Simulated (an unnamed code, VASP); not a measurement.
# Cross-check of AlAu2 (Au-Al-Au stack, (111) layers) between VASP and the unnamed code, part 2 of 2

Wanted: the spread between two codes on one cell, functional and k mesh. The cell is taken from a series of runs on this material, whose earlier steps may have relaxed, scaled, displaced or heated it; both programs get it as it stands.

VASP 6.6.1 and the unnamed code.

So far: The starting structure; VASP: zone-centre phonons, PBEsol.

### 3. The unnamed code: zone-centre phonons, PBEsol

Level of this step: the unnamed code beside VASP: Kohn-Sham DFT, plane waves, PBEsol (unnamed code).

The unnamed code runs on its default PAW (the set named soft_2) files.

The same cell, functional, mesh and smearing now go to the unnamed code, which takes its cutoff from its data sets.

File input.yaml:

```yaml
crystal:
  lattice:
    - [2.9834793512, 0.0, 0.0]
    - [-1.4917396756, 2.5837689098, 0.0]
    - [0.0, 0.0, 33.1530758754]
  atoms:
    - { symbol: Au, position: [0.0, 0.0, 0.1778205622] }
    - { symbol: Al, position: [0.3333333333, 0.6666666667, 0.2364266299] }
    - { symbol: Au, position: [0.6666666667, 0.3333333333, 0.2950326976] }
  periodic: [true, true, false]
kpoints:
  mp_grid: { grid: [18, 18, 1] }
hamiltonian:
  xc: pbesol
scf:
  occupations: { method: fermi_dirac, width: 0.1 }
output:
  eigenvalues: true
phonons:
  method: dfpt
  qpoints:
    - [0, 0, 0]
    - [0.166666667, 0.0, 0.0]
    - [0.333333333, 0.0, 0.0]
    - [0.5, 0.0, 0.0]
```

Command:

```console
$ dft run input.yaml --threads 4 --pin off --max-ram 8192MiB --backend cpu --events-out ev --progress --plain --runs-dir out
```

Numbers of over 12 decimals in the logs are rounded to 6 here.

Output:

```text
Warning: crystal.symmetry: narrowed to the stabiliser of the run's FFT grids — unitary ops 12 → 6. A phonons.method: dfpt run fills in the rows of the dynamical matrix that it does not solve by its symmetry operations, which is exact only for operations that map its FFT grids onto themselves: filled in by any other, the frequencies could depend on the order in which like atoms are typed, or, by more than the grids' own error, on where the crystal sits among the grids' points. Excluded: 6 operations. The run can therefore solve more perturbations, solve them on more k-points, or both, and cost more. [rest of the remark cut]
The run solves and reports these wavevectors of phonons.qpoints, in the list's order, at another value: [0.166666667, 0.0, 0.0] as [0.166667, 0.0, 0.0], [0.333333333, 0.0, 0.0] as [0.333333, 0.0, 0.0].
Engine: dft, aarch64-unknown-linux-gnu
Pseudopotentials: kind: paw
Pseudopotential: Au, paw, valence charge 19, recommended cutoff 420 eV (normal), Au.paw
Pseudopotential: Al, paw, valence charge 3, recommended cutoff 420 eV (normal), Al.paw
Functional definition: PBEsol
  exchange = pbesol_x
  correlation = pbesol_c
Crystal: 3 atoms, lattice volume = 255.565 Å³
Basis set: ecut = 420 eV, 4851 PW (Γ), exchange–correlation on 40×40×450 points (8 copies of the dense FFT grid, shifted against one another)
Bands: 25, of which v1, the nominal top of the filled ones, is band 21 counted from 1 (20 counted from 0)
Symmetry: 12 space group operations
k-points: 37 of 324 (irreducible under 6 space group operations, time reversal used)
Non-local potential: Au, projectors of the file, l = 0: 3, l = 1: 2, l = 2: 2, l = 3: 1
Non-local potential: Al, projectors of the file, l = 0: 2, l = 1: 2, l = 2: 1
PAW form: soft (Blöchl's): semilocal exchange-correlation on the pseudo side does not see the compensation charge
PAW frozen core: Au, regenerated for the run's functional, and the local potential with it (the file was generated under x = pbe(κ = 0.804, μ = 0.219515), c = pbe(β = 0.066725))
PAW frozen core: Al, regenerated for the run's functional, and the local potential with it (the file was generated under x = pbe(κ = 0.804, μ = 0.219515), c = pbe(β = 0.066725))
PAW one-centre angular grid: Au, 590 points (default); XC on 64 Gauss nodes
PAW one-centre angular grid: Al, 110 points (default); XC on 64 Gauss nodes
Initial density: superposition of atomic densities (neutral atoms: chi_scale 0, normalization atom), corrected by the library's trained network
Initial wavefunctions: pseudopotential atomic-orbital guess
Functional: x = pbesol(κ = 0.804, μ = 0.123457), c = pbesol(β = 0.046)
SCF iter   1: F=—  HF=-26538.533165 eV  |F-HF|=—  |Δ(HF+E_count)|=         —  Δρ=2.10e-3  dr2=3.57e-2  ethr=1.77e-3  ⟨swp⟩=15.7  Hψ=8190  notcnv=0
preconditioner: auto → LDOS  [metal: Δε(μ)=0.070 eV  Ē_g=8.236 eV  σ=0.100 eV  W_gap=0.17  n_scr=20 (ndim 8)  ℏωp=11.6 eV  f_vac=0.757  D(μ)=0.97/eV (n_scr^D=8)  β→1.0]
SCF iter   2: F=—  HF=-26538.534281 eV  |F-HF|=—  |Δ(HF+E_count)|=   1.12e-3  Δρ=1.79e-3  dr2=2.86e-2  ethr=8.72e-5  ⟨swp⟩=3.3  Hψ=2543  notcnv=0
SCF iter   3: F=—  HF=-26538.529490 eV  |F-HF|=—  |Δ(HF+E_count)|=   4.79e-3  Δρ=2.86e-4  dr2=9.48e-4  ethr=6.98e-5  ⟨swp⟩=2.3  Hψ=1512  notcnv=0
SCF iter   4: F=—  HF=-26538.529365 eV  |F-HF|=—  |Δ(HF+E_count)|=   1.25e-4  Δρ=1.01e-4  dr2=3.01e-5  ethr=2.31e-6  ⟨swp⟩=4.0  Hψ=2337  notcnv=0
SCF iter   5: F=—  HF=-26538.529367 eV  |F-HF|=—  |Δ(HF+E_count)|=   2.63e-6  Δρ=2.70e-5  dr2=2.94e-6  ethr=7.34e-8  ⟨swp⟩=3.5  Hψ=2275  notcnv=0
SCF iter   6: F=—  HF=-26538.529348 eV  |F-HF|=—  |Δ(HF+E_count)|=   1.93e-5  Δρ=6.41e-6  dr2=2.68e-7  ethr=7.16e-9  ⟨swp⟩=3.2  Hψ=1933  notcnv=0
SCF iter   7: F=—  HF=-26538.529349 eV  |F-HF|=—  |Δ(HF+E_count)|=   5.64e-7  Δρ=1.40e-6  dr2=1.96e-8  ethr=6.54e-10  ⟨swp⟩=2.9  Hψ=1664  notcnv=0
SCF iter   8: F=—  HF=-26538.529349 eV  |F-HF|=—  |Δ(HF+E_count)|=   2.37e-8  Δρ=1.80e-7  dr2=5.37e-11  ethr=4.79e-11  ⟨swp⟩=3.4  Hψ=2009  notcnv=0
SCF iter   9: F=-26538.529349 eV  HF=-26538.529349 eV  |F-HF|=8.73e-11  |Δ(HF+E_count)|=   1.27e-9  Δρ=3.06e-8  dr2=1.43e-12  ethr=1.00e-12  ⟨swp⟩=17.5  Hψ=8788  notcnv=0
SCF 1 converged in 9 iterations: F = -26538.529349 eV  dr2 = 1.43e-12
  greatest PAW one-centre occupation: 1.001 electrons in one spin orbital (limit 2), on the Au atom at site 2 (counted from 0), in its partial waves of l = 0
NSCF: frozen V_eff on 37 k-points
NSCF: frozen V_eff on 91 k-points
DFPT response loops at q = (0, 0, 0) (fractional): preconditioner auto → none (partly filled bands, converged f_vac=0.757); β = 0.50; Broyden in place of MSR1
NSCF: frozen V_eff on 648 k-points
DFPT response loops at q = (0.166667, 0, 0) (fractional): mixed as the last ones told, above
NSCF: frozen V_eff on 648 k-points
DFPT response loops at q = (0.333333, 0, 0) (fractional): mixed as the last ones told, above
NSCF: frozen V_eff on 328 k-points
DFPT response loops at q = (0.5, 0, 0) (fractional): mixed as the last ones told, above
SCF converged after 9 iterations
Free energy (F): -26538.529349 eV
Harris-Foulkes:  -26538.529349 eV  (|F-HF|=8.73e-11)
Internal energy: -26538.495010 eV  (E = F + TS)
E sigma→0 (E₀):  -26538.512179 eV
Entropy (-TS):   -0.034338 eV (-11.446 meV/atom)
Fermi energy:    -4.707739 eV
--- Per-component energies (eV) ---
  E_band       = -1421.713306
  E_kinetic    = 1234.003441
  E_local      = -124707.973661  (includes V_loc(G=0)·N_el)
  E_nonlocal   = 162.897236
  E_hartree    = 61599.444916
  E_xc         = -492.838442
  E_vxc        = -578.641588  (∫ρ·V_xc dr)
  E_paw        = -19585.645118  (= ΣΔE_a)
  E_vpaw       = -730.891115  (= ΣTr[D̂ρ^β])
  E_aug_tail   = 0.002724  (compensation charges beyond the density's cutoff)
  E_ewald      = 55250.975796
  E_core_change = 0.638097  (= ΣΔE_core)
  E_smearing   = -0.034338  (= −TS)
  E_closure    = 0.000000  (closes the sum)
  Σ components = -26538.529349   (vs F -26538.529349, Δ=0.00e0)
--- Band table (eV; the first three rows and the last of 37) ---
  k-point 0: bands = [... 17 lower, -8.4617, -8.3847, -8.3847, -6.9750, -4.8619, -0.4363 (-0.4400°), -0.1128, 0.5581]
  k-point 1: bands = [... 17 lower, -8.4881, -8.4767, -8.3960, -6.8455, -4.7050, -0.3743 (-0.3778°), -0.0414, 0.6239]
  k-point 2: bands = [... 17 lower, -8.7202, -8.5181, -8.4281, -6.5307, -4.2854, -0.1884 (-0.1915°), 0.1726, 0.8216]
  k-point 36: bands = [... 17 lower, -9.2067, -5.4115, -5.4115, -3.9065, -2.0717, -2.0717, -1.4206, 0.6285]
  ° read free of the cell's end (the report's vacuum.weakly_bound_levels)
--- Phonons (Γ-DFPT): 6 representative perturbations + reference (Σ response iterations 30) ---
  ASR residual: 9.276e-5 → 0.000e0 eV/Å²; symmetrization residual: 1.076e-5 eV/Å²
  The last average, over the group as it would stand without the narrowing to the FFT grids, took up to 2.895e-7 eV/Å² of the zone centre's force constants
  ASR residual per site (eV/Å²): 9.23e-5 3.40e-5 9.28e-5
  Γ frequencies (cm⁻¹): 0.00 0.00 0.00 47.73 47.73 86.28 179.72 179.72 336.12
  non-analytic LO–TO correction: not included (Born effective charges unavailable; polar crystals: no LO–TO splitting at Γ)
--- Phonons (arbitrary-q DFPT): 4 explicit q-points ---
  q = [0, 0, 0] (of the zone-centre solve; hermiticity 2.05e-6, symmetrization 2.08e-12, taken by the last average 2.76e-8): -0.00 -0.00 0.00 47.73 47.73 86.28 179.72 179.72 336.12
  q = [0.166667, 0, 0] (6 solved perturbations in 1485 linear systems a pass and spin channel, the states on 324 of 324 k-point pairs; hermiticity 1.16e-6, symmetrization 8.93e-10, taken by the last average 1.81e-7): 20.12 22.30 32.95 48.22 55.80 83.75 187.56 214.52 323.24
  q = [0.333333, 0, 0] (6 solved perturbations in 1485 linear systems a pass and spin channel, the states on 324 of 324 k-point pairs; hermiticity 5.47e-6, symmetrization 3.93e-9, taken by the last average 2.96e-7): 40.86 48.28 55.91 60.36 73.02 95.69 202.04 275.58 304.32
  q = [0.5, 0, 0] (6 solved perturbations in 765 linear systems a pass and spin channel, the states on 164 of 324 k-point pairs; hermiticity 3.89e-5, symmetrization 1.79e-5, taken by the last average 2.38e-7): 49.11 51.21 61.44 74.26 79.91 106.89 212.69 295.16 303.38
  sum rule: each row above includes the acoustic sum rule's correction from the zone centre's row sums; it moved no ω² by more than (0.59 cm⁻¹)²
```

The job ended after 14 min (4 threads of Arm Neoverse V1, shared host; peak memory 3.9 GiB).

### 4. Side by side

Known differences besides the potentials themselves: the unnamed code cuts the interaction across the vacuum, VASP repeats the sheet without a dipole correction; the data sets hold 41 valence electrons in the unnamed code (on its default PAW (the set named soft_2) files) and 25 in VASP; the cutoff is 420 eV in the unnamed code and 500 eV in VASP; the unnamed code makes its cores anew for this functional, VASP keeps those of its PBE data sets. Total energies have different zeros and are not compared.

Both answers:

```tsv
quantity	unnamed code	VASP	difference
optical mode 1 to 2 (cm⁻¹)	47.7	48.0	-0.2
optical mode 3 (cm⁻¹)	86.3	86.6	-0.33 %
optical mode 4 to 5 (cm⁻¹)	179.7	180.6	-0.49 %
optical mode 6 (cm⁻¹)	336.1	336.3	-0.06 %
```

Modes are paired by rising frequency, not by their patterns, so a pair may set unlike modes beside each other; they are those without the splitting of longitudinal modes. Where the cell holds vacuum, a pressure given here is an average over it and none of the material.

### 5. Summary of results

* r.m.s. difference of the optical zone-centre modes, each program's sorted by frequency (zone-centre phonons, PBEsol): 0.54 cm⁻¹

What this shows: The r.m.s. difference of the optical zone-centre modes, each program's sorted by frequency is 0.54 cm⁻¹ (zone-centre phonons, PBEsol). The data sets hold unlike numbers of valence electrons (41 in the unnamed code and 25 in VASP), so part of the differences may come from the potentials. Such differences can come from data sets, numerical settings and the points named under the comparisons, not from the functional's error against experiment.

[Lines on the potential files, build, host, timing and source positions are cut from VASP's logs without a mark.]

[Logs are printed without paths, hosts, clocks, repeated set-up lines and the standing remarks that a program may print on its own settings, such as how far it seeks lower states.]

[Hosts, paths, dates, database ids (printed as entryN), source tags and the programs' standing remarks are cut or masked in the printed files.]

[VASP runs that did not converge can be left out without a line of their own.]
